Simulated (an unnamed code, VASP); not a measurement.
## Cross-check of Cu2C (graphene on Cu(111)) between VASP and the unnamed code

Wanted: the spread between two codes on one cell, functional and k mesh. The cell is taken from a series of runs on this material, whose earlier steps may have relaxed, scaled, displaced or heated it; both programs get it as it stands.

Main program and level: unnamed code; plane waves, with VASP 6.6.1 beside it; PBE with D3(BJ).

**1. Starting point**

The cell holds 48 atoms: 32 Cu and 16 C. Its edges and angles: a = 8.895 Å, b = 4.934 Å, c = 24.546 Å, α = 90.0°, β = 90.0°, γ = 73.9°. 1 layer(s) of graphene at its own lattice constant on a slab of Cu(111) strained in the plane by up to 4.0 % to a common cell of 42 A^2; gaps of 3.25 A as starting values, lowest layers held; (so at first; earlier steps may have moved the atoms), displaced by a Gaussian of 0.01 A. Lattice constants are starting values near those of PBE. Vacuum lies along c.

**2. The unnamed code: single point, PBE with D3(BJ)**

The unnamed code runs on its default PAW (the set named soft_2) files.

A single point takes one fixed geometry, so differences don't come from the geometry; what else differs is listed under the comparison.

Input file input.yaml:

```yaml
crystal:
  lattice:
    - [8.89489, 0.0, 0.0]
    - [1.36845, 4.74043, 0.0]
    - [0.0, 0.0, 24.546]
  atoms:
    - { symbol: Cu, position: [0.66869, 0.66538, 0.30533] }
    - { symbol: Cu, position: [0.74851, 0.87683, 0.39011] }
    - { symbol: Cu, position: [0.83493, 0.58335, 0.47545] }
    - { symbol: Cu, position: [0.66878, 0.66574, 0.56089] }
    - { symbol: Cu, position: [0.41643, 0.54086, 0.30601] }
    - { symbol: Cu, position: [0.49882, 0.74964, 0.39069] }
    - { symbol: Cu, position: [0.58484, 0.45778, 0.47563] }
    - { symbol: Cu, position: [0.41879, 0.54073, 0.56107] }
    - { symbol: Cu, position: [0.6679, 0.16522, 0.3055] }
    - { symbol: Cu, position: [0.74903, 0.37443, 0.39126] }
    - { symbol: Cu, position: [0.83495, 0.08264, 0.47565] }
    - { symbol: Cu, position: [0.66873, 0.16574, 0.56096] }
    - { symbol: Cu, position: [0.16533, 0.41716, 0.30622] }
    - { symbol: Cu, position: [0.2509, 0.6246, 0.39069] }
    - { symbol: Cu, position: [0.33514, 0.33269, 0.47566] }
    - { symbol: Cu, position: [0.16886, 0.41584, 0.56121] }
    - { symbol: Cu, position: [0.4166, 0.04297, 0.30567] }
    - { symbol: Cu, position: [0.49997, 0.24759, 0.39091] }
    - { symbol: Cu, position: [0.58517, 0.95744, 0.47546] }
    - { symbol: Cu, position: [0.41885, 0.04074, 0.56099] }
    - { symbol: Cu, position: [0.91541, 0.29431, 0.30576] }
    - { symbol: Cu, position: [0.99951, 0.50103, 0.39102] }
    - { symbol: Cu, position: [0.08485, 0.20836, 0.47608] }
    - { symbol: Cu, position: [0.91863, 0.29095, 0.56109] }
    - { symbol: Cu, position: [0.16656, 0.91851, 0.30568] }
    - { symbol: Cu, position: [0.24783, 0.12435, 0.39139] }
    - { symbol: Cu, position: [0.33512, 0.83277, 0.47575] }
    - { symbol: Cu, position: [0.16881, 0.91579, 0.56122] }
    - { symbol: Cu, position: [0.91685, 0.79192, 0.30528] }
    - { symbol: Cu, position: [0.00038, 0.00026, 0.39151] }
    - { symbol: Cu, position: [0.08545, 0.70771, 0.47576] }
    - { symbol: Cu, position: [0.91878, 0.79075, 0.56098] }
    - { symbol: C, position: [0.00107, 0.00044, 0.73283] }
    - { symbol: C, position: [0.16747, 0.91732, 0.73282] }
    - { symbol: C, position: [0.00106, 0.50043, 0.73284] }
    - { symbol: C, position: [0.16748, 0.41733, 0.73281] }
    - { symbol: C, position: [0.25107, 0.12537, 0.73285] }
    - { symbol: C, position: [0.41747, 0.0423, 0.73282] }
    - { symbol: C, position: [0.25107, 0.62538, 0.73284] }
    - { symbol: C, position: [0.4175, 0.54229, 0.73282] }
    - { symbol: C, position: [0.50108, 0.25033, 0.73285] }
    - { symbol: C, position: [0.66746, 0.16733, 0.73281] }
    - { symbol: C, position: [0.50106, 0.75033, 0.73285] }
    - { symbol: C, position: [0.66747, 0.66733, 0.73281] }
    - { symbol: C, position: [0.75108, 0.3753, 0.73284] }
    - { symbol: C, position: [0.91747, 0.29243, 0.7328] }
    - { symbol: C, position: [0.75108, 0.87529, 0.73284] }
    - { symbol: C, position: [0.91748, 0.79242, 0.73281] }
kpoints:
  mp_grid: { grid: [2, 4, 1] }
hamiltonian:
  xc: pbe
  dispersion: d3bj
scf:
  occupations: { method: fermi_dirac, width: 0.1 }
output:
  forces: true
  eigenvalues: true
```

Run with:

```sh
$ dft run input.yaml --threads 5 --pin off --max-ram 76800MiB --backend cuda --events-out ev --progress --plain --runs-dir out
```

Numbers of over 12 decimals in the logs are rounded to 6 here.

What it wrote:

```text
Engine: dft, x86_64-unknown-linux-gnu
Pseudopotentials: kind: paw
Pseudopotential: Cu, paw, valence charge 19, recommended cutoff 420 eV (normal), Cu.paw
Pseudopotential: C, paw, valence charge 4, recommended cutoff 420 eV (normal), C.paw
Functional definition: PBE
  parameter kappa = 0.804
  parameter beta = 0.066725
  exchange = pbe_x(kappa = kappa, mu = beta*pi^2/3)
  correlation = pbe_c(beta = beta)
concurrent solve slots: 3 of 5 are kept, ahead of what memory takes: no pass of the eigensolver takes more rounds on 3
device memory: the entry about to start is reckoned to put 13.6 GiB on a device that reports 78.6 GiB free
GPU FFT provider: cuFFT
GPU libraries: cuBLAS 13.8.2, cuFFT 12.4.0, cuSOLVER 12.3.4
Crystal: 48 atoms, lattice volume = 1034.997 Å³
Basis set: ecut = 420 eV, 20191 PW (Γ), exchange–correlation on 120×72×360 points (8 copies of the dense FFT grid, shifted against one another)
Bands: 404, of which v1, the nominal top of the filled ones, is band 336 counted from 1 (335 counted from 0)
Symmetry: 1 space group operations
Space group: P1 (ITA 1), of the structure as read, at distance tolerance 1.0e-4 Å
k-points: 6 of 8 (time reversal used)
Non-local potential: Cu, projectors of the file, l = 0: 3, l = 1: 2, l = 2: 3, l = 3: 1
Non-local potential: C, projectors of the file, l = 0: 2, l = 1: 2, l = 2: 1
PAW form: soft (Blöchl's): semilocal exchange-correlation on the pseudo side does not see the compensation charge
PAW one-centre angular grid: Cu, 590 points (default); XC on 64 Gauss nodes
PAW one-centre angular grid: C, 110 points (default); XC on 64 Gauss nodes
Initial density: superposition of atomic densities (neutral atoms: chi_scale 0, normalization atom), corrected by the library's trained network
Initial wavefunctions: pseudopotential atomic-orbital guess
GPU buffer pool allocated for 388800 grid points (all kernels)
GPU transforms: local potential and band sums: pruned to the plane-wave sphere, on 60×36×180
Functional: x = pbe(κ = 0.804, μ = 0.219515), c = pbe(β = 0.066725)
SCF iter   1: F=—  HF=-216029.814736 eV  |F-HF|=—  |Δ(HF+E_count)|=         —  Δρ=3.18e-3  dr2=6.65e-1  ethr=1.77e-3  ⟨swp⟩=6.8  Hψ=9758  notcnv=0  defer=158
preconditioner: auto → LDOS  [metal: Δε(μ)=0.072 eV  Ē_g=9.299 eV  σ=0.100 eV  W_gap=0.18  n_scr=272 (ndim 8)  ℏωp=23.5 eV  f_vac=0.502  D(μ)=11.63/eV (n_scr^D=48)  β→1.0]
SCF iter   2: F=—  HF=-216029.834642 eV  |F-HF|=—  |Δ(HF+E_count)|=   1.99e-2  Δρ=3.80e-3  dr2=3.04e-1  ethr=9.90e-5  ⟨swp⟩=2.0  Hψ=3981  notcnv=0  defer=269
SCF iter   3: F=—  HF=-216029.800962 eV  |F-HF|=—  |Δ(HF+E_count)|=   3.37e-2  Δρ=1.95e-3  dr2=2.22e-2  ethr=4.53e-5  ⟨swp⟩=2.0  Hψ=3413  notcnv=0  defer=269
SCF iter   4: F=—  HF=-216029.791768 eV  |F-HF|=—  |Δ(HF+E_count)|=   9.19e-3  Δρ=1.30e-3  dr2=1.47e-2  ethr=3.31e-6  ⟨swp⟩=2.7  Hψ=4626  notcnv=0  defer=259
SCF iter   5: F=—  HF=-216029.797317 eV  |F-HF|=—  |Δ(HF+E_count)|=   5.55e-3  Δρ=5.23e-4  dr2=2.72e-3  ethr=2.19e-6  ⟨swp⟩=2.0  Hψ=2946  notcnv=0  defer=259
SCF iter   6: F=—  HF=-216029.803445 eV  |F-HF|=—  |Δ(HF+E_count)|=   6.13e-3  Δρ=1.61e-4  dr2=1.95e-4  ethr=4.05e-7  ⟨swp⟩=2.0  Hψ=3221  notcnv=0  defer=259
SCF iter   7: F=—  HF=-216029.790428 eV  |F-HF|=—  |Δ(HF+E_count)|=   1.30e-2  Δρ=3.12e-5  dr2=2.94e-5  ethr=2.90e-8  ⟨swp⟩=2.3  Hψ=3336  notcnv=0  defer=259
SCF iter   8: F=—  HF=-216029.797316 eV  |F-HF|=—  |Δ(HF+E_count)|=   6.89e-3  Δρ=2.97e-5  dr2=5.52e-6  ethr=4.37e-9  ⟨swp⟩=2.0  Hψ=3450  notcnv=0  defer=258
SCF iter   9: F=—  HF=-216029.797318 eV  |F-HF|=—  |Δ(HF+E_count)|=   1.59e-6  Δρ=1.29e-5  dr2=1.08e-6  ethr=8.21e-10  ⟨swp⟩=2.2  Hψ=3241  notcnv=0  defer=258
SCF iter  10: F=—  HF=-216029.797318 eV  |F-HF|=—  |Δ(HF+E_count)|=   7.22e-8  Δρ=3.50e-6  dr2=1.18e-7  ethr=1.61e-10  ⟨swp⟩=3.0  Hψ=3501  notcnv=0  defer=258
SCF iter  11: F=-216029.797318 eV  HF=-216029.797318 eV  |F-HF|=2.06e-8  |Δ(HF+E_count)|=   2.33e-7  Δρ=1.09e-6  dr2=1.06e-8  ethr=1.49e-11  ⟨swp⟩=16.8  Hψ=13917  notcnv=0
SCF 1 converged in 11 iterations: F = -216029.797318 eV  dr2 = 1.06e-8
  greatest PAW one-centre occupation: 1.000 electrons in one spin orbital (limit 2), on the Cu atom at site 16 (counted from 0), in its partial waves of l = 0
SCF converged after 11 iterations
Free energy (F): -216029.797318 eV
Harris-Foulkes:  -216029.797318 eV  (|F-HF|=2.06e-8)
Internal energy: -216029.433784 eV  (E = F + TS)
E sigma→0 (E₀):  -216029.615551 eV
Entropy (-TS):   -0.363534 eV (-7.574 meV/atom)
Fermi energy:    4.686871 eV
--- Per-component energies (eV) ---
  E_band       = -19135.481632
  E_kinetic    = 11068.058263
  E_local      = -1468756.706407  (includes V_loc(G=0)·N_el)
  E_nonlocal   = 12912.796076
  E_hartree    = 722427.352237
  E_xc         = -3635.118632
  E_vxc        = -4650.428459  (∫ρ·V_xc dr)
  E_paw        = -54799.964363  (= ΣΔE_a)
  E_vpaw       = -14563.986379  (= ΣTr[D̂ρ^β])
[...]
k-point 2: bands = [... 332 lower, 3.8218, 3.8237, 4.2069, 4.2103, 5.1668, 5.1753, 5.4347, 5.4382, ... 64 higher]
  k-point 5: bands = [... 332 lower, 3.8237, 3.8242, 4.2089, 4.2113, 5.1709, 5.1732, 5.4322, 5.4385, ... 64 higher]
```

Wall time 3.6 s (1 × NVIDIA H100 80GB HBM3 with 5 threads of AMD EPYC 7R13 (Zen 3), shared host); peak memory 1.2 GiB.

Reading the cycles: dr2 is the Hartree energy of the density residual (eV), the measure of convergence; HF is the Harris–Foulkes estimate of the energy, which meets the free energy F at convergence.

**3. VASP: single point, PBE with D3(BJ)**

The same cell, functional, mesh and smearing now go to VASP, with its own data sets.

Lines of VASP's logs that name or quote its potential files are left out.

Input file INCAR:

```
SYSTEM = Cu2C
PREC = Accurate
ENCUT = 520
EDIFF = 1E-06
NELM = 120
ISMEAR = -1
SIGMA = 0.1
LREAL = Auto
ALGO = Normal
GGA = PE
IVDW = 12
NBANDS = 248
LASPH = .TRUE.
LORBIT = 11
LWAVE = .FALSE.
LCHARG = .FALSE.
ISIF = 2
GGA_COMPAT = .FALSE.
KPAR = 4
```

Input file POSCAR:

```
Cu2C
1.0
    8.8948900000      0.0000000000      0.0000000000
    1.3684500000      4.7404300000      0.0000000000
    0.0000000000      0.0000000000     24.5460000000
Cu C
32 16
Direct
    0.6686900000      0.6653800000      0.3053300000
    0.7485100000      0.8768300000      0.3901100000
    0.8349300000      0.5833500000      0.4754500000
    0.6687800000      0.6657400000      0.5608900000
    0.4164300000      0.5408600000      0.3060100000
    0.4988200000      0.7496400000      0.3906900000
    0.5848400000      0.4577800000      0.4756300000
    0.4187900000      0.5407300000      0.5610700000
    0.6679000000      0.1652200000      0.3055000000
    0.7490300000      0.3744300000      0.3912600000
    0.8349500000      0.0826400000      0.4756500000
    0.6687300000      0.1657400000      0.5609600000
    0.1653300000      0.4171600000      0.3062200000
    0.2509000000      0.6246000000      0.3906900000
    0.3351400000      0.3326900000      0.4756600000
    0.1688600000      0.4158400000      0.5612100000
    0.4166000000      0.0429700000      0.3056700000
    0.4999700000      0.2475900000      0.3909100000
    0.5851700000      0.9574400000      0.4754600000
    0.4188500000      0.0407400000      0.5609900000
    0.9154100000      0.2943100000      0.3057600000
    0.9995100000      0.5010300000      0.3910200000
    0.0848500000      0.2083600000      0.4760800000
    0.9186300000      0.2909500000      0.5610900000
    0.1665600000      0.9185100000      0.3056800000
    0.2478300000      0.1243500000      0.3913900000
    0.3351200000      0.8327700000      0.4757500000
    0.1688100000      0.9157900000      0.5612200000
    0.9168500000      0.7919200000      0.3052800000
    0.0003800000      0.0002600000      0.3915100000
    0.0854500000      0.7077100000      0.4757600000
    0.9187800000      0.7907500000      0.5609800000
    0.0010700000      0.0004400000      0.7328300000
    0.1674700000      0.9173200000      0.7328200000
    0.0010600000      0.5004300000      0.7328400000
    0.1674800000      0.4173300000      0.7328100000
    0.2510700000      0.1253700000      0.7328500000
    0.4174700000      0.0423000000      0.7328200000
    0.2510700000      0.6253800000      0.7328400000
    0.4175000000      0.5422900000      0.7328200000
    0.5010800000      0.2503300000      0.7328500000
    0.6674600000      0.1673300000      0.7328100000
    0.5010600000      0.7503300000      0.7328500000
    0.6674700000      0.6673300000      0.7328100000
    0.7510800000      0.3753000000      0.7328400000
    0.9174700000      0.2924300000      0.7328000000
    0.7510800000      0.8752900000      0.7328400000
    0.9174800000      0.7924200000      0.7328100000
```

Input file KPOINTS:

```
Automatic mesh
0
Gamma
2 4 1
0 0 0
```

The projector-augmented-wave data sets are Cu and C (PBE family, release 64).

Run with:

```sh
$ mpirun -np 8 vasp_std
```

What it wrote:

```text
[banner, memory and clock lines left out]
running    8 mpi-ranks, on    1 nodes
[...]
|                                                                             |
|           W    W    AA    RRRRR   N    N  II  N    N   GGGG   !!!           |
|           W    W   A  A   R    R  NN   N  II  NN   N  G    G  !!!           |
|           W    W  A    A  R    R  N N  N  II  N N  N  G       !!!           |
|           W WW W  AAAAAA  RRRRR   N  N N  II  N  N N  G  GGG   !            |
|           WW  WW  A    A  R   R   N   NN  II  N   NN  G    G                |
|           W    W  A    A  R    R  N    N  II  N    N   GGGG   !!!           |
|                                                                             |
|     For optimal performance we recommend to set                             |
|       NCORE = 2 up to number-of-cores-per-socket                            |
|     NCORE specifies how many cores store one orbital (NPAR=cpu/NCORE).      |
|     This setting can greatly improve the performance of VASP for DFT.       |
[...]
|                                                                             |
|        The reciprocal lattice is base centered orthorhombic,                |
|        whereas your k-lattice is simple monoclinic.                         |
|                                                                             |
|     Results are often still useful ...                                      |
|                                                                             |

 POSCAR, INCAR and KPOINTS ok, starting setup
[...]
entering main loop
       N       E                     dE             d eps       ncg     rms          rms(c)
DAV:   1     0.471662664120E+04    0.47166E+04   -0.17544E+05  2976   0.218E+03
DAV:   2     0.856059762814E+03   -0.38606E+04   -0.36871E+04  2976   0.528E+02
DAV:   3    -0.105097870105E+03   -0.96116E+03   -0.84009E+03  3440   0.277E+02
DAV:   4    -0.289164847413E+03   -0.18407E+03   -0.17189E+03  4704   0.126E+02
[...]
DAV:  33    -0.259094544869E+03   -0.35718E-05   -0.44316E-07  1768   0.557E-03    0.957E-04
DAV:  34    -0.259094550786E+03   -0.59168E-05   -0.75325E-07  2008   0.545E-03    0.109E-03
DAV:  35    -0.259094551458E+03   -0.67204E-06   -0.18542E-07  1840   0.271E-03
   1 F= -.27612063E+03 E0= -.27593941E+03  d E =-.362431E+00
```

Hardware: 8 MPI ranks of Intel Xeon 6975P-C (Granite Rapids), shared host.

From OUTCAR (step 3):

```text
 Edisp (eV)  -17.02608

  Total       9.96556    11.58100    -1.25493     1.17722     0.03865     0.18643
  in kB      15.42671    17.92742    -1.94264     1.82234     0.05983     0.28860
  external pressure =       10.47 kB  Pullay stress =        0.00 kB

 POSITION                                       TOTAL-FORCE (eV/Angst)
 -----------------------------------------------------------------------------------
      6.85846      3.15419      7.49463        -0.203098      0.048555     -0.041111
      7.85781      4.15655      9.57564         0.086829     -0.125774      0.155787
      8.22490      2.76533     11.67040         0.002414      0.001179     -0.014893
      6.85976      3.15589     13.76761         0.000797      0.002809      0.110765
      4.44424      2.56391      7.51132         0.057755      0.043955     -0.113996
      5.46279      3.55362      9.58988         0.065853     -0.019596      0.053700
      5.82854      2.17007     11.67481         0.001364      0.001577     -0.015137
      4.46505      2.56329     13.77202         0.001479      0.001347      0.110185
      6.16699      0.78321      7.49880        -0.090943      0.081354     -0.080212
      7.17493      1.77496      9.60387         0.051994      0.059219     -0.013008
      7.53988      0.39175     11.67530         0.000384      0.001611     -0.016451
      6.17509      0.78568     13.76932         0.000008     -0.000882      0.109903
      2.04145      1.97752      7.51648         0.079739      0.017796     -0.099316
      3.08646      2.96087      9.58988        -0.114669     -0.041207      0.102961
[...]
-----------------------------------------------------------------------------------
    total drift:                                0.022552     -0.048700      0.026491

  FREE ENERGIE OF THE ION-ELECTRON SYSTEM (eV)
  ---------------------------------------------------
  free  energy   TOTEN  =      -276.1206300681 eV

  energy  without entropy=     -275.7581990788  energy(sigma->0) =     -275.93941457

[... 1 further part left out ...]
```

**4. Differences**

Known differences besides the potentials themselves: the data sets hold 672 valence electrons in the unnamed code (on its default PAW (the set named soft_2) files) and 416 in VASP; the cutoff is 420 eV in the unnamed code and 520 eV in VASP (PREC = Accurate, projectors in real space). Total energies have different zeros and are not compared.

Forces on 9 of the 48 atoms, those with the largest forces and the largest differences (eV/Å; atoms numbered as in POSCAR):

```tsv
atom	unnamed code x, y, z	VASP x, y, z
Cu1	-0.202, 0.047, -0.026	-0.203, 0.049, -0.041
Cu2	0.088, -0.127, 0.160	0.087, -0.126, 0.156
Cu4	0.001, 0.002, 0.094	0.001, 0.003, 0.111
Cu5	0.058, 0.042, -0.097	0.058, 0.044, -0.114
Cu9	-0.090, 0.080, -0.064	-0.091, 0.081, -0.080
Cu13	0.080, 0.017, -0.082	0.080, 0.018, -0.099
Cu14	-0.113, -0.043, 0.105	-0.115, -0.041, 0.103
Cu21	0.074, -0.132, -0.015	0.074, -0.132, -0.031
Cu26	0.165, 0.048, -0.002	0.164, 0.049, -0.002
```

The forces differ by 5.9 meV/Å r.m.s., which is 10.8 % of the r.m.s. force of 0.054 eV/Å (both taken over all components). Where the cell holds vacuum, a pressure given here is an average over it and none of the material.

**5. What came out**

| Property | Result |
| --- | --- |
| r.m.s. force difference (single point, PBE with D3(BJ)) | 5.9 meV/Å |

The r.m.s. force difference is 5.9 meV/Å (single point, PBE with D3(BJ)), within the 12 meV/Å picked in this series as the mark of a large difference. The data sets hold unlike numbers of valence electrons (672 in the unnamed code and 416 in VASP), so part of the differences may come from the potentials. How closely two codes agree says nothing of how well the functional describes the real material.

[Lines on the potential files, build, host, timing and source positions are cut from VASP's logs without a mark.]

[Logs are printed without paths, hosts, clocks, repeated set-up lines and the standing remarks that a program may print on its own settings, such as how far it seeks lower states.]

[Hosts, paths, dates, database ids (printed as entryN), source tags and the programs' standing remarks are cut or masked in the printed files.]

[VASP runs that did not converge can be left out without a line of their own.]
